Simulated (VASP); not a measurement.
# H18SO8 in VASP: notebook, part 2 of 2

VASP 6.6.1.

## (4) Single point, PBE+D3(BJ)

INCAR reads:

```
  PREC = Accurate
  ENCUT = 520
  EDIFF = 1E-6
  ISMEAR = -1
  SIGMA = 0.02
  LREAL = Auto
  LASPH = True
  NELM = 80
  ALGO = Normal
  ISIF = 2
  LWAVE = False
  LCHARG = True
  GGA = PE
  IVDW = 12
  LELF = True
  LVHAR = True
  NBANDS = 55
```

KPOINTS reads:

```
Automatic mesh
0
Gamma
  1 1 1
```

POSCAR reads:

```
H18SO8
1.0
    6.9104230000      0.0000000000      0.0000000000
    0.0000000000      6.9104230000      0.0000000000
    0.0000000000      0.0000000000      6.9104230000
O H S
8 18 1
Direct
    0.6026259174      0.6360970956      0.6443599762
    0.0146879576      0.3677488339      0.1793667334
    0.8196603884      0.6702773477      0.3062330627
    0.8922463936      0.3191989839      0.7890544472
    0.5608050332      0.9567865817      0.9345737591
   -0.1162012803      0.0625142629      0.3691235688
    0.3186346190      0.2717055092      0.9680015247
    0.4539808923      0.6008315265      0.2060944750
    0.6864268656      0.6614066896      0.5285928228
    0.4694936909      0.6118728188      0.6024088540
    0.1485726706      0.3364193480      0.1823043249
   -0.0507204841      0.2549771555      0.2591303022
    0.6897262295      0.6445046852      0.2306949951
    0.9061529229      0.5638005083      0.2728631807
    0.9594347553      0.3347841369      0.9137356715
    0.7886637330      0.4185416725      0.8013836490
    0.5733802403      0.8653594722      0.8244213126
    0.6542580678      1.0574171798      0.9200160395
   -0.1222501141     -0.0752197080      0.3278091660
   -0.0846836728      0.0766233847      0.5035871176
    0.4005543510      0.1500631727      0.9541094662
    0.2396524786      0.2520106222      0.8563585760
    0.4116824686      0.7076701383      0.1222211723
    0.4295974356      0.4872350072      0.1284870695
   -0.0606185757      0.7368579319      0.7943073818
    0.1192980517      0.9305508505      0.9080630809
    0.1183574435      0.8032648653      0.7558871577
```

Potentials or basis: VASP PAW PBE potentials, release 64 (O, H, S).

The run is started by

```bash
$ cat potpaw_PBE.64/O/POTCAR potpaw_PBE.64/H/POTCAR potpaw_PBE.64/S/POTCAR > POTCAR
$ mpirun -np 1 vasp_gam > vasp.out
```

OUTCAR:

```text
PREC = Accurate
   ENCUT = 520
   EDIFF = 1E-6
   ISMEAR = -1
   LREAL = Auto
   LASPH = True
   NELM = 80
   ISIF = 2
   GGA = PE
   IVDW = 12
 IVDW          = 12

 ion  position               nearest neighbor table
   1  0.603  0.636  0.644-  10 0.98   9 1.00
   2  0.015  0.368  0.179-  11 0.95  12 1.06
   3  0.820  0.670  0.306-  14 0.98  13 1.05
   4  0.892  0.319  0.789-  15 0.98  16 1.00
   5  0.561  0.957  0.935-  18 0.95  17 0.99
   6  0.884  0.063  0.369-  20 0.96  19 0.99
   7  0.319  0.272  0.968-  22 0.95  21 1.02
   8  0.454  0.601  0.206-  24 0.97  23 0.98
   9  0.686  0.661  0.529-   1 1.00
  10  0.469  0.612  0.602-   1 0.98
  11  0.149  0.336  0.182-   2 0.95
  12  0.949  0.255  0.259-   2 1.06
  13  0.690  0.645  0.231-   3 1.05
  14  0.906  0.564  0.273-   3 0.98
[... 10 lines left out ...]
  25  0.939  0.737  0.794-  27 1.35
  26  0.119  0.931  0.908-  27 1.37
  27  0.118  0.803  0.756-  25 1.35  26 1.37

  LATTYP: Found a simple cubic cell.
 ALAT       =     6.9104230000

  Lattice vectors:

 A1 = (   6.9104230000,   0.0000000000,   0.0000000000)
 A2 = (   0.0000000000,   6.9104230000,   0.0000000000)
 A3 = (   0.0000000000,   0.0000000000,   6.9104230000)

Analysis of symmetry for initial positions (statically):
=====================================================================
 Subroutine PRICEL returns:
 Original cell was already a primitive cell.

 Routine SETGRP: Setting up the symmetry group for a
 simple cubic supercell.

 Subroutine GETGRP returns: Found  1 space group operations
 (whereof  1 operations were pure point group operations)
 out of a pool of 48 trial point group operations.

The static configuration has the point symmetry C_1 .

Analysis of symmetry for dynamics (positions and initial velocities):
=====================================================================
 Subroutine PRICEL returns:
 Original cell was already a primitive cell.

 Routine SETGRP: Setting up the symmetry group for a
 simple cubic supercell.

 Subroutine GETGRP returns: Found  1 space group operations
 (whereof  1 operations were pure point group operations)
 out of a pool of 48 trial point group operations.

The dynamic configuration has the point symmetry C_1 .

 Subroutine INISYM returns: Found  1 space group operations
 (whereof  1 operations are pure point group operations),
 and found     1 'primitive' translations

----------------------------------------------------------------------------------------

                                     Primitive cell

  volume of cell :     330.0000

  direct lattice vectors                    reciprocal lattice vectors
     6.910423000  0.000000000  0.000000000     0.144708942  0.000000000  0.000000000
     0.000000000  6.910423000  0.000000000     0.000000000  0.144708942  0.000000000
     0.000000000  0.000000000  6.910423000     0.000000000  0.000000000  0.144708942

  length of vectors
     6.910423000  6.910423000  6.910423000     0.144708942  0.144708942  0.144708942

  position of ions in fractional coordinates (direct lattice)
     0.602625917  0.636097096  0.644359976
     0.014687958  0.367748834  0.179366733
     0.819660388  0.670277348  0.306233063
     0.892246394  0.319198984  0.789054447
     0.560805033  0.956786582  0.934573759
     0.883798720  0.062514263  0.369123569
[... 19 lines left out ...]
     0.119298052  0.930550850  0.908063081
     0.118357444  0.803264865  0.755887158

  ion indices of the primitive-cell ions
   primitive index   ion index
                 1           1
                 2           2
                 3           3
                 4           4
                 5           5
                 6           6
[... 19 lines left out ...]
                26          26
                27          27

----------------------------------------------------------------------------------------

 KPOINTS: Automatic mesh

Automatic generation of k-mesh.
 Grid dimensions read from file:
 generate k-points for:    1    1    1

 Generating k-lattice:

  Cartesian coordinates                     Fractional coordinates (reciprocal lattice)
     0.144708942  0.000000000  0.000000000     1.000000000  0.000000000  0.000000000
     0.000000000  0.144708942  0.000000000     0.000000000  1.000000000  0.000000000
     0.000000000  0.000000000  0.144708942     0.000000000  0.000000000  1.000000000

  Length of vectors
     0.144708942  0.144708942  0.144708942

  Shift w.r.t. Gamma in fractional coordinates (k-lattice)
     0.000000000  0.000000000  0.000000000

 Subroutine IBZKPT returns following result:
 ===========================================

 Found      1 irreducible k-points:

 Following reciprocal coordinates:
            Coordinates               Weight
  0.000000  0.000000  0.000000      1.000000
   k-points           NKPTS =      1   k-points in BZ     NKDIM =      1   number of bands    NBANDS=     55
   number of dos      NEDOS =    301   number of ions     NIONS =     27
   total plane-waves  NPLWV = 157464
   dimension x,y,z NGX =    54 NGY =   54 NGZ =   54
   dimension x,y,z NGXF=   108 NGYF=  108 NGZF=  108
   ions per type =               8  18   1
   NGX,Y,Z   is equivalent  to a cutoff of  12.99, 12.99, 12.99 a.u.
   NGXF,Y,Z  is equivalent  to a cutoff of  25.98, 25.98, 25.98 a.u.
 SYSTEM =  unknown system
   PREC   = accura    normal or accurate (medium, high low for compatibility)
   ISTART =      0    job   : 0-new  1-cont  2-samecut
   ICHARG =      2    charge: 1-file 2-atom 10-const
   ISPIN  =      1    spin polarized calculation?
   LNONCOLLINEAR =      F non collinear calculations
   LSORBIT =      F    spin-orbit coupling
   LASPH  =      T    aspherical Exc in radial PAW
   ENCUT  =  520.0 eV  38.22 Ry    6.18 a.u.  12.85 12.85 12.85*2*pi/ulx,y,z
   NELM   =     80;   NELMIN=  2; NELMDL= -5     # of ELM steps
   EDIFF  = 0.1E-05   stopping-criterion for ELM
   LREAL  =      T    real-space projection
   EDIFFG = 0.1E-04   stopping-criterion for IOM
   NSW    =      0    number of steps for IOM
   IBRION =     -1    ionic relax: 0-MD 1-quasi-New 2-CG
   NFREE  =      0    steps in history (QN), initial steepest desc. (CG)
   ISIF   =      2    stress and relaxation
   ISYM   =      2    0-nonsym 1-usesym 2-fastsym
   POTIM  = 0.5000    time-step for ionic-motion
   TEBEG  =    0.0;   TEEND  =   0.0 temperature during run
   PSTRESS=    0.0 pullay stress
   NELECT =      72.0000    total number of electrons
   NUPDOWN=      -1.0000    fix difference up-down
   EMIN   =  10.00;   EMAX   =-10.00  energy-range for DOS
   EFERMI =   0.00;   METHOD = LEGACY
   ISMEAR =    -1;   SIGMA  =   0.02  broadening in eV -4-tet -1-fermi 0-gaus
   EFERMI_NEDOS =   21; number of points for ismear=-14 and -15
   IALGO  =     38    algorithm
   IMIX   =      4    mixing-type and parameters
     AMIX     =   0.40;   BMIX     =  1.00
     AMIX_MAG =   1.60;   BMIX_MAG =  1.00
  volume/ion in A,a.u.               =      12.22        82.48
  Fermi-wavevector in a.u.,A,eV,Ry     =   0.985555  1.862430 13.215603  0.971319
  Thomas-Fermi vector in A             =   2.116871
   LORBIT       =      0    0 simple, 1 ext, 2 COOP (PROOUT), +10 PAW based schemes
   GGA     = PE    functional components
   LHFCALC =     F    Hartree Fock is set to
   AEXX    =    0.0000 exact exchange contribution
   IVDW    =    12    specifies the selected vdW correction
   LEPSILON=     F    determine dielectric tensor
   LRPA    =     F    only Hartree local field effects (RPA)
 non-spin polarized calculation
  energy-cutoff  :      520.00
  volume of cell :      330.00
 maximum number of plane-waves:      4463
 NGX is ok and might be reduce to    50
   NGX = 25   NGY = 25   NGZ = 25

 number of electron      71.9999982 magnetization

 Free energy of the ion-electron system (eV)
  ---------------------------------------------------
  ext. energy  EPLUGINS =         0.00000000
  ---------------------------------------------------
  free energy    TOTEN  =      -127.86122146 eV

  energy without entropy =     -127.86122146  energy(sigma->0) =     -127.86122146

 E-fermi :  -2.8403     XC(G=0):  -6.2769

 val. band max:       -3.4059459543   @ k =   0.0000   0.0000   0.0000
 cond. band min:       0.7214624966   @ k =   0.0000   0.0000   0.0000
 fundamental gap:      4.1274084509
 Fermi energy:        -2.8403225140

 k-point     1 :       0.0000    0.0000    0.0000
  band No.  band energies     occupation
      1     -22.9835      2.00000
      2     -22.7574      2.00000
      3     -22.5260      2.00000
      4     -22.2432      2.00000
      5     -21.9856      2.00000
      6     -21.8240      2.00000
[... 40 lines left out ...]
     47       5.7577      0.00000
     48       6.2285      0.00000
 [bands above 48 left out]

------------------------ aborting loop because EDIFF is reached ----------------------------------------

 Edisp (eV)   -0.89926

 E8    (eV) :    -0.1980

  FORCE on cell =-STRESS in cart. coord.  units (eV):
  Direction    XX          YY          ZZ          XY          YZ          ZX
  --------------------------------------------------------------------------------------
  -------------------------------------------------------------------------------------
  Total       0.96000    -2.97441    -1.45622    -1.03117    -0.79504     0.19384
  in kB       4.66087   -14.44103    -7.07007    -5.00644    -3.86000     0.94111
  external pressure =       -5.62 kB  Pullay stress =        0.00 kB

 VOLUME and BASIS-vectors are now :
 -----------------------------------------------------------------------------
  energy-cutoff  :      520.00
  volume of cell :      330.00
      direct lattice vectors                 reciprocal lattice vectors
     6.910423000  0.000000000  0.000000000     0.144708942  0.000000000  0.000000000
     0.000000000  6.910423000  0.000000000     0.000000000  0.144708942  0.000000000
     0.000000000  0.000000000  6.910423000     0.000000000  0.000000000  0.144708942

 POSITION                                       TOTAL-FORCE (eV/Angst)
 -----------------------------------------------------------------------------------
      4.16440      4.39570      4.45280         0.034647      0.314302      0.444434
      0.10150      2.54130      1.23950        -2.187195     -0.754739      0.986032
      5.66420      4.63190      2.11620        -2.096062      0.849789     -0.482185
      6.16580      2.20580      5.45270        -0.753554      0.450378      0.234513
      3.87540      6.61180      6.45830        -0.972420     -0.776859      0.106994
      6.10742      0.43200      2.55080        -0.285294      0.389171     -0.972094
[... 19 lines left out ...]
      0.82440      6.43050      6.27510        -0.111074     -0.416333     -0.339584
      0.81790      5.55090      5.22350         0.152276      0.399558      0.291495
 -----------------------------------------------------------------------------------
    total drift:                               -0.005100     -0.005460      0.001782

  FREE ENERGIE OF THE ION-ELECTRON SYSTEM (eV)
  ---------------------------------------------------
  free  energy   TOTEN  =      -128.7604811044 eV

  energy  without entropy=     -128.7604811044  energy(sigma->0) =     -128.76048110
```

Run time: 33 s. Hardware: 1 thread of Intel Xeon Platinum 8488C (Sapphire Rapids), shared host; peak memory 0.39 GiB.

What came out:

- Free energy: -128.7605 eV
- Pressure: -0.6 GPa
- Largest force: 2.515 eV/Å
- Band gap on the k mesh: 4.13 eV, direct
- Dispersion energy per atom: -0.033 eV

Forces in eV/Å, atoms in the order of the input:
```
O    0.035  0.314  0.444
O   -2.187 -0.755  0.986
O   -2.096  0.850 -0.482
O   -0.754  0.450  0.235
O   -0.972 -0.777  0.107
O   -0.285  0.389 -0.972
O    1.533 -1.248  0.330
O   -0.032  0.840 -0.116
H   -0.403 -0.329 -0.070
H    0.570  0.070 -0.201
H    1.222 -0.268 -0.208
H    0.727  0.736 -0.879
H    1.496  0.251  1.116
H    0.581 -0.608 -0.289
H   -0.100 -0.060  0.387
H    0.422 -0.535 -0.576
H    0.150  0.161  0.004
H    1.150  0.544 -0.350
H    0.021 -0.045  0.454
H    0.135 -0.337  0.697
H   -0.238  0.652  0.471
H   -0.901  0.515 -0.864
H    0.106 -0.158  0.246
H   -0.216 -0.673 -0.531
H   -0.005  0.038  0.110
H   -0.111 -0.416 -0.340
S    0.152  0.400  0.291
```

Levels at points of the mesh, in eV from the valence-band top:
```tsv
k point	band 32	band 33	band 34	band 35	band 36	band 37	band 38	band 39	band 40	band 41
(0.00, 0.00, 0.00)	-0.81	-0.75	-0.54	-0.47	0.00	4.13	5.65	6.88	7.05	7.47
```

## (5) Single point, PBE+D3(BJ)

INCAR reads:

```
SYSTEM = H18SO8
PREC     = Accurate       ! precision mode
ENCUT    = 520            ! plane-wave cutoff, eV
EDIFF    = 1E-7           ! SCF threshold, eV
ISMEAR   = -1             ! smearing method
SIGMA    = 0.02           ! smearing width, eV
LREAL    = Auto         
LASPH    = .True.         ! aspherical terms in the spheres
NELM     = 60             ! most SCF steps
ALGO     = Normal         ! electronic algorithm
ISIF     = 2              ! what is computed and relaxed
LWAVE    = .False.        ! write WAVECAR
LCHARG   = .True.         ! write CHGCAR
GGA      = PE             ! functional
IVDW     = 12             ! dispersion correction
LELF     = .True.         ! ELF
LVHAR    = .True.       
NBANDS   = 55             ! bands
```

KPOINTS reads:

```
regular mesh
0
Gamma
  1 1 1
  0 0 0
```

POSCAR reads:

```
H18SO8
1.0
    6.9104230000      0.0000000000      0.0000000000
    0.0000000000      6.9104230000      0.0000000000
    0.0000000000      0.0000000000      6.9104230000
O H S
8 18 1
Direct
    0.6230588200      0.6167205683      0.6516967196
    0.0054989398      0.3664753952      0.2056458772
    0.8109344392      0.6730847012      0.2947431727
    0.9070501184      0.3923204122      0.8152322948
    0.5514713065      0.9329530189      0.9258188681
   -0.1654457332      0.0193620564      0.3638272216
    0.3499641049      0.3191700421      0.9617790402
    0.4166459853      0.6644889900      0.1810742989
    0.7060493981      0.6176901182      0.5332379798
    0.5007363515      0.6318571237      0.5933790160
    0.1418871175      0.3621051852      0.1813926586
   -0.0356562833      0.2342403642      0.2558309383
    0.6810871057      0.6508429368      0.2523723946
    0.8819865296      0.5453645891      0.2534577116
    0.9679291702      0.3920165234      0.9422578039
    0.7929905304      0.4798403802      0.8332630289
    0.5642780478      0.8410628409      0.8194288541
    0.6870491141      0.9740937711      0.9364839171
   -0.1614228246     -0.1158395079      0.3074486178
   -0.1786576596      0.0068881456      0.5026754513
    0.4205965395      0.1987866734      0.9955106945
    0.3382137389      0.3195752272      0.8181409445
    0.4743124987      0.7638895622      0.0998636408
    0.3944621046      0.5597052453      0.0976785357
    0.0193041728      0.5980675857      0.7559884540
    0.1746781637      0.7185088380      0.9385532550
    0.1353028606      0.7610966796      0.7548018406
```

The run is started by

```bash
$ cat potpaw_PBE.64/O/POTCAR potpaw_PBE.64/H/POTCAR potpaw_PBE.64/S/POTCAR > POTCAR
$ mpirun -np 1 vasp_gam > vasp.out
```

Run time: 38 s. Hardware: 1 thread of Intel Xeon Platinum 8488C (Sapphire Rapids), shared host; peak memory 0.39 GiB.

The run converged. Its results:

```yaml
Free_energy: -128.3826 eV
Pressure: 1.0 GPa
Largest_force: 2.554 eV/Å
Band_gap_on_the_k_mesh: 3.71 eV, direct
Dispersion_energy_per_atom: -0.034 eV
```

Forces on the atoms (eV/Å):
```
O    1.457  0.019  0.043
O   -1.021 -1.185  0.394
O    1.327 -2.179 -0.116
O   -1.151  0.571 -0.153
O    0.870  0.518  0.238
O    0.191  1.050 -0.657
O    0.209 -0.383 -0.451
O    0.337  1.073  1.929
H    0.260  0.152  0.442
H   -1.993  0.113 -0.415
H    0.904 -0.071 -0.172
H    0.032  0.662 -0.063
H   -1.616 -0.043 -0.509
H   -0.037  1.277  0.575
H    0.024 -0.392  0.559
H    0.410 -0.843 -0.442
H   -0.246 -0.504 -0.614
H   -0.242  0.139  0.303
H    0.186  0.441  0.653
H    0.128 -0.067  0.057
H   -0.325  0.392 -0.539
H    0.101 -0.066  1.107
H    0.023  0.733 -0.472
H   -0.241 -1.925 -1.405
H    0.167 -0.048 -0.382
H    0.233  0.205  0.501
S    0.012  0.359 -0.413
```

Stress tensor (GPa, compression positive):
```
1.88 1.01 1.29
1.01 0.68 0.44
1.29 0.44 0.53
```

Levels at points of the mesh, in eV from the valence-band top:
| k point | band 34 | band 35 | band 36 | band 37 | band 38 | band 39 |
| --- | --- | --- | --- | --- | --- | --- |
| (0.00, 0.00, 0.00) | -0.86 | -0.79 | 0.00 | 3.71 | 5.81 | 6.22 |

## (6) Single point, PBE+D3(BJ)

INCAR reads:

```
PREC = Accurate
ENCUT = 520
EDIFF = 1E-6
ISMEAR = -1
SIGMA = 0.02
LREAL = Auto
LASPH = True
NELM = 80
ALGO = Normal
ISIF = 2
LWAVE = False
LCHARG = False
GGA = PE
IVDW = 12
NBANDS = 55
```

KPOINTS reads:

```
Automatic mesh
0
Gamma
  1 1 1
```

POSCAR reads:

```
H18SO8
1.0
    6.9104230000      0.0000000000      0.0000000000
    0.0000000000      6.9104230000      0.0000000000
    0.0000000000      0.0000000000      6.9104230000
O H S
8 18 1
Direct
    0.5010981238      0.5883286739      0.6318137110
   -0.0034585437      0.4905488419      0.2563229487
    0.7116930469      0.7634554354      0.3227154112
    0.8881221888      0.2735577837      0.7335151553
    0.6910575518      1.0491108866      0.9688842492
   -0.0851612123      0.0872884337      0.3784862374
    0.4208859573      0.3650572476      0.9325478339
    0.3694563994      0.6563708184      0.1676163673
    0.5887917426      0.6370232329      0.5316751232
    0.3726978797      0.6333765675      0.5940302063
    0.1327559832      0.5323263135      0.2570754352
   -0.0182043849      0.3736819005      0.3352327347
    0.6104980838      0.7428778238      0.2324170315
    0.8258394602      0.6908115466      0.2933829087
    0.8329880819      0.4055033968      0.7299553153
    0.8861686180      0.2303766354      0.5946524547
    0.6256346392      0.9842089261      0.8601065376
    0.7851473057      1.1288455135      0.8854740151
   -0.1969633407      0.0046162152      0.3384452732
   -0.0053976435     -0.0160916343      0.4297421446
    0.5249606283      0.2628059093      0.9784639811
    0.4683649612      0.3971681618      0.8008771677
    0.3183162594      0.7540204124      0.0717901060
    0.4081660414      0.5496335029      0.0772745749
   -0.0290864973      0.8901481139      0.9856560156
    0.1804520505      1.0479387441      0.8723055014
    0.1109917584      0.8641873298      0.8517278899
```

Potentials or basis: VASP PAW PBE potentials, release 64 (O, H, S).

The run is started by

```bash
$ cat potpaw_PBE.64/O/POTCAR potpaw_PBE.64/H/POTCAR potpaw_PBE.64/S/POTCAR > POTCAR
$ mpirun -np 1 vasp_gam > vasp.out
```

Wall time 30 s (1 thread of Intel Xeon Platinum 8488C (Sapphire Rapids), shared host); peak memory 0.36 GiB.

The run converged. Its results:

```
Free energy                : -128.6649 eV
Pressure                   : -0.3 GPa
Largest force              : 2.825 eV/Å
Band gap on the k mesh     : 4.15 eV, direct
Dispersion energy per atom : -0.033 eV
```

Forces on the atoms (eV/Å):
```
O   -0.197  0.044  0.182
O   -0.189  0.316  0.257
O    0.377  1.456  2.215
O   -0.181  0.928 -0.825
O    0.106  0.430 -1.132
O   -0.305 -0.045  0.078
O    1.885 -2.046  0.490
O   -0.152  0.997 -0.475
H    0.122  0.271 -0.541
H    0.233 -0.102 -0.031
H    0.114 -0.154 -0.149
H    0.241  0.035 -0.423
H   -1.454 -0.580 -1.274
H    0.928 -1.295 -0.592
H    0.253 -0.611  0.199
H    0.002 -0.289  0.501
H   -0.092 -0.175  0.586
H   -0.426 -0.075  0.669
H   -0.055  0.209 -0.140
H    0.532  0.105  0.320
H   -1.561  1.191 -0.611
H   -0.254  0.393  0.314
H    0.040 -0.631  0.696
H   -0.133 -0.435 -0.091
H   -0.078  0.062 -0.048
H   -0.198 -0.145 -0.046
S    0.441  0.147 -0.131
```

Stress tensor (GPa, compression positive):
```
 0.48 -0.01  0.17
-0.01 -1.01  0.34
 0.17  0.34 -0.22
```

Levels at points of the mesh, in eV from the valence-band top:
```
           k point  band 33  band 34  band 35  band 36  band 37  band 38  band 39  band 40
(0.00, 0.00, 0.00)    -0.60    -0.58    -0.45     0.00     4.15     5.70     6.70     7.08
```
